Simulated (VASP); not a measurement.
# CHCl₂F: convergence, self-consistent run

CHCl₂F, molecule in box, 5 atoms in the cell. RPBE; PAW potentials F, C, Cl, H (PBE set). VASP 6.6.1. The cell is changed on purpose: last atom moved by 0.04 Å along z.

Wanted: energy within 2 meV/atom; forces within 0.01 eV/Å.

What the run is for: forces; Accuracy asked: standard.

POSCAR:
```
HCCl2F
1.0
   12.0000000000      0.0000000000      0.0000000000
    0.0000000000     11.0000000000      0.0000000000
    0.0000000000      0.0000000000     12.0000000000
F C Cl H
1 1 2 1
Direct
    0.4377208300      0.5039727300      0.6027291700
    0.4874708300      0.5009636400      0.5027541700
    0.6085958300      0.4113090900      0.5107708300
    0.3935708300      0.4441818200      0.4029375000
    0.5114875000      0.5925090900      0.4816541600
```

The series start from Plane-wave cutoff (eV): 520; Precision mode (PREC): Accurate; Projection operators (LREAL): False; Support grid and gradient cutoff: ADDGRID=False GGA_COMPAT=False; Density mixing: defaults. Each series keeps the choices made before it, and each single choice may use up half of a tolerance.

## Plane-wave cutoff (eV)

| Plane-wave cutoff (eV) | Energy less reference (meV/atom) | Forces, largest deviation (eV/Å) | SCF iterations | Time (s) |
|---|---|---|---|---|
| 400 | -1.1 | 0.047 | 26 | 63 |
| 460 | 2.9 | 0.022 | 26 | 88 |
| 520 | 3.4 | 0.021 | 27 | 104 |
| 600 | 2.0 | 0.016 | 26 | 129 |
| 720 (reference) | 0.0 | 0.000 | 26 | 157 |

Chosen: 720; the next looser run is off by more than half of the tolerance, so convergence isn't shown beyond this value.

## Precision mode (PREC)

| Precision mode (PREC) | Energy less reference (meV/atom) | Forces, largest deviation (eV/Å) | SCF iterations | Time (s) |
|---|---|---|---|---|
| SingleN | 0.7 | 0.031 | 26 | 24 |
| Normal | 0.0 | 0.001 | 26 | 61 |
| Accurate (reference) | 0.0 | 0.000 | 26 | 157 |

Chosen: Normal, the loosest value from which every tighter one stays within half of the tolerance.

## Projection operators (LREAL)

| Projection operators (LREAL) | Energy less reference (meV/atom) | Forces, largest deviation (eV/Å) | SCF iterations | Time (s) |
|---|---|---|---|---|
| False | 0.0 | 0.000 | 26 | 61 |
| Auto, ROPT -0.0001 | -0.2 | 0.002 | 26 | 59 |
| Auto, ROPT -0.00025 | -0.6 | 0.005 | 26 | 63 |
| Auto, ROPT -0.0005 | -0.4 | 0.004 | 26 | 68 |
| Auto, ROPT -0.001 | 0.0 | 0.021 | 26 | 61 |
| Auto, ROPT -0.002 | -1.3 | 0.277 | 26 | 60 |

Chosen: False; no other choice that stays within half of the tolerance saves 30 % of the time.

## Support grid and gradient cutoff

| Support grid and gradient cutoff | Energy less reference (meV/atom) | Forces, largest deviation (eV/Å) | SCF iterations | Time (s) |
|---|---|---|---|---|
| ADDGRID=False GGA_COMPAT=False | 0.0 | 0.000 | 26 | 61 |
| ADDGRID=True GGA_COMPAT=False | 0.0 | 0.001 | 26 | 110 |
| ADDGRID=False GGA_COMPAT=True | 0.0 | 0.000 | 26 | 60 |

Chosen: ADDGRID=False GGA_COMPAT=False.

## Density mixing

| Density mixing | Energy less reference (meV/atom) | Forces, largest deviation (eV/Å) | SCF iterations |
|---|---|---|---|
| defaults | 0.0 | 0.000 | 26 |
| AMIN=0.01 | 0.0 | 0.000 | 26 |
| AMIX=0.2 AMIN=0.01 | 0.0 | 0.000 | 32 |
| BMIX=3.0 AMIN=0.01 | 0.0 | 0.000 | 54 |
| AMIX=0.1 BMIX=0.0001 | 0.0 | 0.001 | 21 |
| AMIX=0.4 AMIN=0.6 IMIX=2 | 0.0 | 0.000 | 37 |
| MIXPRE=0 | 0.0 | 0.000 | 28 |
| AMIX=0.1 | 0.0 | 0.001 | 21 |

Chosen: defaults.

## All choices together

| Input | Energy less reference (meV/atom) | Forces, largest deviation (eV/Å) | Time (s) |
|---|---|---|---|
| the program's defaults (naive) | 6.4 | 0.075 | 20 |
| chosen settings | 0.0 | 0.001 | 61 |
| reference settings throughout | 0.0 | 0.000 | 157 |

The chosen settings stay within the tolerance of the reference run, but the reference itself isn't shown to be converged in: Plane-wave cutoff (eV).

## The input

INCAR:
```
GGA = RP
ISMEAR = 0
SIGMA = 0.03
LWAVE = False
LCHARG = False
ISIF = 0
PREC = Normal
LASPH = True
LREAL = False
ALGO = Normal
EDIFF = 1E-6
NELM = 120
GGA_COMPAT = False
ENCUT = 720
EFERMI = MIDGAP
NELMDL = -8
ADDGRID = False
```

KPOINTS:
```
k-points
0
Gamma
  1 1 1
```

Commands:
```
cat potpaw_PBE.64/F/POTCAR potpaw_PBE.64/C/POTCAR potpaw_PBE.64/Cl/POTCAR potpaw_PBE.64/H/POTCAR > POTCAR
mpirun -np 1 vasp_gam > vasp.out
```

The chosen input took VASP 6.6.1 61 s on 1 core (Intel Xeon Platinum 8488C (Sapphire Rapids)), a shared host.

## An input that fails: smearing far too wide

It runs to its end, but against the unchanged starting input it is off by 29.3 meV/atom in the energy, 0.126 eV/Å in the forces.

Changes against the starting input:
```
- SIGMA = 0.03
- NELM = 120
+ SIGMA = 2.0
+ NELM = 83
```
